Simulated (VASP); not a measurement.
# Li in VASP: single point with PBE

Aim: the single point of Li with PBE.

Everything below comes from runs of VASP 6.6.1. Logs are shortened: lines on timing, memory, paths and dates and some standing lists are left out, and cuts for length are marked.

## 1. The cell of the first run

The cell holds a slab with vacuum, 17 atoms: a = 6.980 Å, b = 6.045 Å, c = 20.403 Å, α = 90.00°, β = 90.00°, γ = 54.74°.

## 2. Single point, PBE

File INCAR:

```
ALGO = Normal
EDIFF = 1E-6
ENCUT = 520
GGA = PE
ISIF = 2
ISMEAR = -1
LASPH = T
LCHARG = T
LELF = T
LREAL = Auto
LVHAR = T
LWAVE = F
NBANDS = 40
NELM = 80
PREC = Accurate
SIGMA = 0.05
```

File KPOINTS:

```
k-points
0
Gamma
  2 2 1
```

File POSCAR:

```
Li
1.0
    6.9800000000      0.0000000000      0.0000000000
    3.4900000000      4.9356050000      0.0000000000
    0.0000000000      0.0000000000     20.4034080000
Li
17
Direct
   -0.2500000000      0.5000000000      0.0490114000
    0.2500000000      0.5000000000      0.0490114000
   -0.2500000000      1.0000000000      0.0490114000
    0.2500000000      1.0000000000      0.0490114000
   -0.0024542767      0.0050070554      0.1596389251
    0.4974854484      0.0045334963      0.1602725447
   -0.0014542569      0.5027295140      0.1604837162
    0.4958805482      0.5076854196      0.1631943009
   -0.2333873689      0.4961440996      0.2746558629
    0.2385778332      0.4945733127      0.2746924380
   -0.2539442001      1.0133138109      0.2676736002
    0.2558745596      0.9853245513      0.2654846318
    0.0081708751     -0.0173592842      0.3788859421
    0.5089396610     -0.0162001731      0.3767862966
    0.0094848255      0.4794662090      0.4046917957
    0.5086288666      0.4832315651      0.3889278939
    0.2939322387      0.9274346784      0.4944596680
```

Potentials or basis: VASP PAW PBE potentials, release 64 (Li_sv).

On the command line:

```bash
$ cat potpaw_PBE.64/Li_sv/POTCAR > POTCAR
$ mpirun -np 1 vasp_std > vasp.out
```

OUTCAR:

```text
EDIFF = 1E-6
   ENCUT = 520
   GGA = PE
   ISIF = 2
   ISMEAR = -1
   LASPH = T
   LREAL = Auto
   NELM = 80
   PREC = Accurate

 ion  position               nearest neighbor table
   1  0.750  0.500  0.049-
   2  0.250  0.500  0.049-
   3  0.750  0.000  0.049-
   4  0.250  0.000  0.049-
   5  0.998  0.005  0.160-
   6  0.497  0.005  0.160-
[... 9 lines left out ...]
  16  0.509  0.483  0.389-
  17  0.294  0.927  0.494-

  LATTYP: Found a base centered orthorhombic cell.
 ALAT       =     6.9800000000
 B/A-ratio  =     1.4142134670
 C/A-ratio  =     2.9231243553

  Lattice vectors:

 A1 = (   3.4900000000,  -4.9356050000,   0.0000000000)
 A2 = (   3.4900000000,   4.9356050000,   0.0000000000)
 A3 = (   0.0000000000,   0.0000000000,  20.4034080000)

Analysis of symmetry for initial positions (statically):
=====================================================================
 Subroutine PRICEL returns:
 Original cell was already a primitive cell.

 Routine SETGRP: Setting up the symmetry group for a
 base centered orthorhombic supercell.

 Subroutine GETGRP returns: Found  1 space group operations
 (whereof  1 operations were pure point group operations)
 out of a pool of  8 trial point group operations.

The static configuration has the point symmetry C_1 .

Analysis of symmetry for dynamics (positions and initial velocities):
=====================================================================
 Subroutine PRICEL returns:
 Original cell was already a primitive cell.

 Routine SETGRP: Setting up the symmetry group for a
 base centered orthorhombic supercell.

 Subroutine GETGRP returns: Found  1 space group operations
 (whereof  1 operations were pure point group operations)
 out of a pool of  8 trial point group operations.

The dynamic configuration has the point symmetry C_1 .

 Subroutine INISYM returns: Found  1 space group operations
 (whereof  1 operations are pure point group operations),
 and found     1 'primitive' translations

----------------------------------------------------------------------------------------

                                     Primitive cell

  volume of cell :     702.9081

  direct lattice vectors                    reciprocal lattice vectors
     6.980000000  0.000000000  0.000000000     0.143266476 -0.101304703  0.000000000
     3.490000000  4.935605000  0.000000000     0.000000000  0.202609407  0.000000000
     0.000000000  0.000000000 20.403408000     0.000000000  0.000000000  0.049011420

  length of vectors
     6.980000000  6.044857047 20.403408000     0.175464885  0.202609407  0.049011420

  position of ions in fractional coordinates (direct lattice)
     0.750000000  0.500000000  0.049011400
     0.250000000  0.500000000  0.049011400
     0.750000000  0.000000000  0.049011400
     0.250000000  0.000000000  0.049011400
     0.997545723  0.005007055  0.159638925
     0.497485448  0.004533496  0.160272545
[... 9 lines left out ...]
     0.508628867  0.483231565  0.388927894
     0.293932239  0.927434678  0.494459668

  ion indices of the primitive-cell ions
   primitive index   ion index
                 1           1
                 2           2
                 3           3
                 4           4
                 5           5
                 6           6
[... 9 lines left out ...]
                16          16
                17          17

----------------------------------------------------------------------------------------

 KPOINTS: k-points

Automatic generation of k-mesh.
 Grid dimensions read from file:
 generate k-points for:    2    2    1

 Generating k-lattice:

  Cartesian coordinates                     Fractional coordinates (reciprocal lattice)
     0.071633238 -0.050652352  0.000000000     0.500000000  0.000000000  0.000000000
     0.000000000  0.101304703  0.000000000     0.000000000  0.500000000  0.000000000
     0.000000000  0.000000000  0.049011420     0.000000000  0.000000000  1.000000000

  Length of vectors
     0.087732443  0.101304703  0.049011420

  Shift w.r.t. Gamma in fractional coordinates (k-lattice)
     0.000000000  0.000000000  0.000000000

 Subroutine IBZKPT returns following result:
 ===========================================

 Found      4 irreducible k-points:

 Following reciprocal coordinates:
            Coordinates               Weight
  0.000000  0.000000  0.000000      1.000000
  0.500000 -0.000000  0.000000      1.000000
  0.500000  0.500000  0.000000      1.000000
  0.000000  0.500000  0.000000      1.000000
   k-points           NKPTS =      4   k-points in BZ     NKDIM =      4   number of bands    NBANDS=     40
   number of dos      NEDOS =    301   number of ions     NIONS =     17
   total plane-waves  NPLWV = 414720
   dimension x,y,z NGX =    54 NGY =   48 NGZ =  160
   dimension x,y,z NGXF=   108 NGYF=   96 NGZF=  320
   ions per type =              17
   NGX,Y,Z   is equivalent  to a cutoff of  12.86, 13.20, 13.04 a.u.
   NGXF,Y,Z  is equivalent  to a cutoff of  25.72, 26.40, 26.07 a.u.
 SYSTEM =  unknown system
   PREC   = accura    normal or accurate (medium, high low for compatibility)
   ISTART =      0    job   : 0-new  1-cont  2-samecut
   ICHARG =      2    charge: 1-file 2-atom 10-const
   ISPIN  =      1    spin polarized calculation?
   LNONCOLLINEAR =      F non collinear calculations
   LSORBIT =      F    spin-orbit coupling
   LASPH  =      T    aspherical Exc in radial PAW
   ENCUT  =  520.0 eV  38.22 Ry    6.18 a.u.  12.98 11.24 37.94*2*pi/ulx,y,z
   NELM   =     80;   NELMIN=  2; NELMDL= -5     # of ELM steps
   EDIFF  = 0.1E-05   stopping-criterion for ELM
   LREAL  =      T    real-space projection
   EDIFFG = 0.1E-04   stopping-criterion for IOM
   NSW    =      0    number of steps for IOM
[... 5 lines left out ...]
   TEBEG  =    0.0;   TEEND  =   0.0 temperature during run
   PSTRESS=    0.0 pullay stress
   NELECT =      51.0000    total number of electrons
   NUPDOWN=      -1.0000    fix difference up-down
   EMIN   =  10.00;   EMAX   =-10.00  energy-range for DOS
   EFERMI =   0.00;   METHOD = LEGACY
   ISMEAR =    -1;   SIGMA  =   0.05  broadening in eV -4-tet -1-fermi 0-gaus
   EFERMI_NEDOS =   21; number of points for ismear=-14 and -15
   IALGO  =     38    algorithm
   IMIX   =      4    mixing-type and parameters
     AMIX     =   0.40;   BMIX     =  1.00
     AMIX_MAG =   1.60;   BMIX_MAG =  1.00
  volume/ion in A,a.u.               =      41.35       279.03
  Fermi-wavevector in a.u.,A,eV,Ry     =   0.682808  1.290320  6.343403  0.466227
  Thomas-Fermi vector in A             =   1.761989
   LORBIT       =      0    0 simple, 1 ext, 2 COOP (PROOUT), +10 PAW based schemes
   GGA     = PE    functional components
   LHFCALC =     F    Hartree Fock is set to
   AEXX    =    0.0000 exact exchange contribution
   IVDW    =     0    specifies the selected vdW correction
   LEPSILON=     F    determine dielectric tensor
   LRPA    =     F    only Hartree local field effects (RPA)
 non-spin polarized calculation
  energy-cutoff  :      520.00
  volume of cell :      702.91
 maximum number of plane-waves:     18950
 NGX is ok and might be reduce to    54
   NGX = 25   NGY = 23   NGZ = 75

 number of electron      51.0000003 magnetization

 Free energy of the ion-electron system (eV)
  ---------------------------------------------------
  ext. energy  EPLUGINS =         0.00000000
  ---------------------------------------------------
  free energy    TOTEN  =       -29.37101993 eV

  energy without entropy =      -29.24592196  energy(sigma->0) =      -29.30847094

 E-fermi :  -0.9233     XC(G=0):  -4.3185

 val. band max:       -0.9433296279   @ k =   0.0000   0.0000   0.0000
 cond. band min:      -0.9067925743   @ k =   0.5000   0.5000   0.0000
 fundamental gap:      0.0365370536
 Fermi energy:        -0.9232532932

 k-point     1 :       0.0000    0.0000    0.0000
  band No.  band energies     occupation
      1     -49.2613      2.00000
      2     -48.1506      2.00000
      3     -48.0380      2.00000
      4     -48.0276      2.00000
      5     -48.0261      2.00000
      6     -47.9748      2.00000
[... 29 lines left out ...]
     36       1.5702      0.00000
     37       1.7053      0.00000

 k-point     2 :       0.5000   -0.0000    0.0000
  band No.  band energies     occupation
      1     -49.2613      2.00000
      2     -48.1506      2.00000
      3     -48.0366      2.00000
      4     -48.0289      2.00000
      5     -48.0261      2.00000
      6     -47.9750      2.00000
[... 29 lines left out ...]
     36       1.1287      0.00000
     37       1.5440      0.00000

 k-point     3 :       0.5000    0.5000    0.0000
  band No.  band energies     occupation
      1     -49.2613      2.00000
      2     -48.1506      2.00000
      3     -48.0367      2.00000
      4     -48.0275      2.00000
      5     -48.0272      2.00000
      6     -47.9750      2.00000
[... 29 lines left out ...]
     36       1.1272      0.00000
     37       1.5566      0.00000

 k-point     4 :       0.0000    0.5000    0.0000
  band No.  band energies     occupation
      1     -49.2613      2.00000
      2     -48.1506      2.00000
      3     -48.0353      2.00000
      4     -48.0289      2.00000
      5     -48.0270      2.00000
      6     -47.9752      2.00000
[... 29 lines left out ...]
     36       1.2898      0.00000
     37       1.8521      0.00000
 [bands above 37 left out]

------------------------ aborting loop because EDIFF is reached ----------------------------------------

  FORCE on cell =-STRESS in cart. coord.  units (eV):
  Direction    XX          YY          ZZ          XY          YZ          ZX
  --------------------------------------------------------------------------------------
  -------------------------------------------------------------------------------------
  Total        1.2269095     -0.2982996     -0.8512666      0.0108476     -0.0624211      0.0111383
  in kB        2.7965629     -0.6799309     -1.9403391      0.0247255     -0.1422799      0.0253881
  external PRESSURE =       0.0587643 kB  Pullay stress =       0.0000000 kB

 VOLUME and BASIS-vectors are now :
 -----------------------------------------------------------------------------
  energy-cutoff  :      520.00
  volume of cell :      702.91
      direct lattice vectors                 reciprocal lattice vectors
     6.980000000  0.000000000  0.000000000     0.143266476 -0.101304703  0.000000000
     3.490000000  4.935605000  0.000000000     0.000000000  0.202609407  0.000000000
     0.000000000  0.000000000 20.403408000     0.000000000  0.000000000  0.049011420

 POSITION                                       TOTAL-FORCE (eV/Angst)
 -----------------------------------------------------------------------------------
      6.98000      2.46780      1.00000        -0.023164     -0.009741      0.040360
      3.49000      2.46780      1.00000         0.022565     -0.010551      0.039793
      5.23500      0.00000      1.00000        -0.003418     -0.010679      0.009837
      1.74500      0.00000      1.00000         0.003584      0.000879      0.015590
      6.98034      0.02471      3.25718        -0.005034      0.016518     -0.029725
      3.48827      0.02238      3.27011         0.005330      0.014427     -0.025031
[... 9 lines left out ...]
      5.23671      2.38504      7.93545        -0.001080     -0.017393      0.011374
      5.28839      4.57745     10.08866         0.001887      0.001236     -0.041123
 -----------------------------------------------------------------------------------
    total drift:                                0.001507      0.003151      0.006482

  FREE ENERGIE OF THE ION-ELECTRON SYSTEM (eV)
  ---------------------------------------------------
  free  energy   TOTEN  =       -29.3710199274 eV

  energy  without entropy=      -29.2459219583  energy(sigma->0) =      -29.30847094
```

Run time: 11 min. Hardware: 1 thread of Intel Xeon 8259CL, shared host; peak memory 0.74 GiB.

What came out:

* Free energy: -29.3710 eV
* Largest force: 0.048 eV/Å
* Band gap on the k mesh: zero (an odd number of electrons rules out a gap without spin polarisation)

Forces on the atoms (eV/Å):
```
Li  -0.023 -0.010  0.040
Li   0.023 -0.011  0.040
Li  -0.003 -0.011  0.010
Li   0.004  0.001  0.016
Li  -0.005  0.017 -0.030
Li   0.005  0.014 -0.025
Li  -0.001  0.010 -0.013
Li   0.000  0.000 -0.006
Li  -0.002  0.014 -0.003
Li   0.009  0.015 -0.003
Li  -0.004 -0.001  0.016
Li  -0.003  0.000  0.035
Li   0.007 -0.011 -0.013
Li  -0.006 -0.010 -0.011
Li  -0.001 -0.003 -0.023
Li  -0.001 -0.017  0.011
Li   0.002  0.001 -0.041
```

Levels at points of the mesh, in eV from the Fermi level:
```csv
k point,band 21,band 22,band 23,band 24,band 25,band 26,band 27,band 28,band 29,band 30
"(0.00, 0.00, 0.00)",-0.85,-0.08,-0.07,-0.03,-0.02,0.10,0.15,0.17,0.19,0.23
"(0.50, 0.00, 0.00)",-1.96,-1.08,-0.90,-0.32,-0.27,0.02,0.17,0.28,0.30,1.11
"(0.50, 0.50, 0.00)",-1.96,-1.08,-0.89,-0.32,-0.27,0.02,0.17,0.28,0.30,1.11
"(0.00, 0.50, 0.00)",-1.68,-1.11,-1.08,-0.79,-0.59,-0.52,-0.52,0.32,0.36,0.51
```

Caveat: the k points lie up to 0.55 Å⁻¹ apart, too coarse for converged energies and pressures of a metal; the cutoff is under 1.25 times the usual one of these potentials, so pressure, stress and relaxed cells hold a basis-set (Pulay) error; there is no dipole correction, which matters where the two faces differ.

The gap in the log of VASP goes by the Fermi energy; the results here count the filled bands.